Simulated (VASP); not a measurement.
Calculation: PBE GGA, VASP's PBE PAW potentials (set 64) (plane waves; VASP).

VASP input:

File POSCAR:
```
HgS
1
    0.0000000000     2.9250000000     2.9250000000
    2.9250000000     0.0000000000     2.9250000000
    2.9250000000     2.9250000000     0.0000000000
Hg S
1 1
Direct
  0.0000000000   0.0000000000   0.0000000000
  0.2500000000   0.2500000000   0.2500000000
```

KPOINTS:
```
Automatic mesh
0
Gamma
7 7 7
0 0 0
```

**INCAR**
```
IBRION=2   # conjugate gradients
NELM=100   # most electronic steps
SYSTEM=HgS
NSW=60   # most ionic steps
SIGMA=0.05   # width (eV)
ALGO=Normal   # blocked Davidson
LMAXMIX=6   # l cut-off of mixed one-centre charges
LASPH=.TRUE.
EDIFF=1E-6   # SCF stop (eV)
LCHARG=.FALSE.
ENCUT=400   # plane-wave cut-off (eV)
GGA=PE
LREAL=.FALSE.   # projection in real space or not
LWAVE=.FALSE.
ISMEAR=0
ISIF=3
EDIFFG=-0.01
PREC=Accurate
```

POTCAR, in this order: Hg S (PBE.64 set). Program: vasp_std.

The run wrote:

### OUTCAR
```
 ion  position               nearest neighbor table
   1  0.000  0.000  0.000-   2 2.53   2 2.53   2 2.53   2 2.53
   2  0.250  0.250  0.250-   1 2.53   1 2.53   1 2.53   1 2.53
  LATTYP: Found a face centered cubic cell.
 ALAT       =     5.8500000000
 Subroutine PRICEL returns:
 Original cell was already a primitive cell.
 Subroutine GETGRP returns: Found 24 space group operations
The static configuration has the point symmetry T_d .
The dynamic configuration has the point symmetry T_d .
 Subroutine INISYM returns: Found 24 space group operations
 Subroutine IBZKPT returns following result:
 Found     20 irreducible k-points:

 Following reciprocal coordinates:
            Coordinates               Weight
  0.000000  0.000000  0.000000      1.000000
  0.142857  0.000000  0.000000      8.000000
  0.285714  0.000000  0.000000      8.000000
  0.428571  0.000000  0.000000      8.000000
  0.142857  0.142857  0.000000      6.000000
  0.285714  0.142857  0.000000     24.000000
  0.428571  0.142857  0.000000     24.000000
 -0.428571  0.142857  0.000000     24.000000
 -0.285714  0.142857  0.000000     24.000000
 -0.142857  0.142857  0.000000     12.000000
  0.285714  0.285714  0.000000      6.000000
  0.428571  0.285714  0.000000     24.000000
 -0.428571  0.285714  0.000000     24.000000
 -0.285714  0.285714  0.000000     12.000000
  0.428571  0.428571  0.000000      6.000000
 -0.428571  0.428571  0.000000     12.000000
  0.428571  0.285714  0.142857     24.000000
 -0.428571  0.285714  0.142857     48.000000
 -0.428571  0.428571  0.142857     24.000000
 -0.285714  0.428571  0.142857     24.000000
   k-points           NKPTS =     20   k-points in BZ     NKDIM =     20   number of bands    NBANDS=     13
   number of dos      NEDOS =    301   number of ions     NIONS =      2
   total plane-waves  NPLWV =  21952
   dimension x,y,z NGX =    28 NGY =   28 NGZ =   28
...
```

**OSZICAR**
```
       N       E                     dE             d eps       ncg     rms          rms(c)
DAV:   1     0.993638329163E+02    0.99364E+02   -0.77982E+03   536   0.101E+03
DAV:   2    -0.100826780934E+01   -0.10037E+03   -0.95077E+02   610   0.264E+02
DAV:   3    -0.491992343399E+01   -0.39117E+01   -0.38980E+01   615   0.544E+01
DAV:   4    -0.494974461718E+01   -0.29821E-01   -0.29814E-01   590   0.488E+00
DAV:   5    -0.495018039207E+01   -0.43577E-03   -0.43577E-03   620   0.579E-01    0.111E+01
DAV:   6    -0.450872287222E+01    0.44146E+00   -0.92926E-01   785   0.151E+01    0.834E+00
DAV:   7    -0.450092555484E+01    0.77973E-02   -0.19964E-01   535   0.370E+00    0.368E+00
DAV:   8    -0.449890064149E+01    0.20249E-02   -0.23777E-02   570   0.231E+00    0.319E-01
DAV:   9    -0.449852740751E+01    0.37323E-03   -0.36312E-03   610   0.105E+00    0.116E-01
DAV:  10    -0.449852790121E+01   -0.49370E-06   -0.30250E-04   555   0.250E-01    0.666E-02
DAV:  11    -0.449853318733E+01   -0.52861E-05   -0.29396E-05   590   0.456E-02    0.700E-02
DAV:  12    -0.449853391336E+01   -0.72603E-06   -0.74550E-06   535   0.241E-02
   1 F= -.44985339E+01 E0= -.44984215E+01  d E =-.449853E+01
       N       E                     dE             d eps       ncg     rms          rms(c)
DAV:   1    -0.618314868714E+01   -0.16846E+01   -0.36331E+01   530   0.801E+01    0.135E+01
DAV:   2    -0.476510208987E+01    0.14180E+01   -0.31771E+00   545   0.264E+01    0.503E+00
DAV:   3    -0.457910652317E+01    0.18600E+00   -0.38682E-01   555   0.721E+00    0.482E+00
DAV:   4    -0.454545305652E+01    0.33653E-01   -0.47858E-02   530   0.198E+00    0.134E+00
DAV:   5    -0.454305590775E+01    0.23971E-02   -0.57653E-03   610   0.992E-01    0.144E-01
DAV:   6    -0.454322203456E+01   -0.16613E-03   -0.99068E-04   530   0.326E-01    0.153E-01
DAV:   7    -0.454326487195E+01   -0.42837E-04   -0.44264E-05   575   0.593E-02    0.309E-02
DAV:   8    -0.454326658788E+01   -0.17159E-05   -0.25059E-05   570   0.703E-02    0.610E-03
DAV:   9    -0.454326729373E+01   -0.70585E-06   -0.83404E-07   428   0.769E-03
   2 F= -.45432673E+01 E0= -.45431549E+01  d E =-.447334E-01
       N       E                     dE             d eps       ncg     rms          rms(c)
DAV:   1    -0.470586722543E+01   -0.16260E+00   -0.32112E+00   530   0.228E+01    0.286E+00
DAV:   2    -0.456639840028E+01    0.13947E+00   -0.33677E-01   560   0.922E+00    0.101E+00
DAV:   3    -0.455209441584E+01    0.14304E-01   -0.48795E-02   540   0.239E+00    0.972E-01
DAV:   4    -0.455123379508E+01    0.86062E-03   -0.29404E-03   535   0.648E-01    0.137E-01
DAV:   5    -0.455108818984E+01    0.14561E-03   -0.87853E-04   635   0.470E-01    0.102E-01
DAV:   6    -0.455110245857E+01   -0.14269E-04   -0.10321E-04   565   0.128E-01    0.297E-02
DAV:   7    -0.455110417008E+01   -0.17115E-05   -0.94837E-07   458   0.124E-02    0.222E-02
DAV:   8    -0.455110764651E+01   -0.34764E-05   -0.35157E-06   550   0.198E-02    0.323E-03
DAV:   9    -0.455110771066E+01   -0.64146E-07   -0.11208E-07   290   0.319E-03
   3 F= -.45511077E+01 E0= -.45509953E+01  d E =-.525738E-01
```

File OUTCAR:
```
------------------------ aborting loop because EDIFF is reached ----------------------------------------
  FORCE on cell =-STRESS in cart. coord.  units (eV):
  Direction    XX          YY          ZZ          XY          YZ          ZX
  --------------------------------------------------------------------------------------
  Total        0.0104584      0.0104584      0.0104584      0.0000000      0.0000000     -0.0000000
  in kB        0.3108493      0.3108493      0.3108493      0.0000000      0.0000000     -0.0000000
  external PRESSURE =       0.3108493 kB  Pullay stress =       0.0000000 kB
  volume of cell :       53.90
      direct lattice vectors                 reciprocal lattice vectors
     0.000000000  2.998236475  2.998236475    -0.166764698  0.166764698  0.166764698
     2.998236475  0.000000000  2.998236475     0.166764698 -0.166764698  0.166764698
     2.998236475  2.998236475 -0.000000000     0.166764698  0.166764698 -0.166764698
  FREE ENERGIE OF THE ION-ELECTRON SYSTEM (eV)
  ---------------------------------------------------
  free  energy   TOTEN  =        -4.5511077107 eV

  energy  without entropy=       -4.5508828368  energy(sigma->0) =       -4.55099527

 reached required accuracy - stopping structural energy minimisation
```
(Selected blocks of OUTCAR.)

### CONTCAR
```
HgS
   1.00000000000000
     0.0000000000000000    2.9982364748366690    2.9982364748366690
     2.9982364748366690    0.0000000000000000    2.9982364748366690
     2.9982364748366690    2.9982364748366690   -0.0000000000000000
  Hg              S
     1     1
Direct
     0.0000000000000000    0.0000000000000000    0.0000000000000000
     0.2500000000000000    0.2500000000000000    0.2500000000000000
```

Energy and stress use the plane-wave basis of the starting cell.

The compound is HgS in the zinc blende structure, metacinnabar; cinnabar is the stable form. This run relaxes it. Symmetry was kept, so distortions that lower it aren't found.
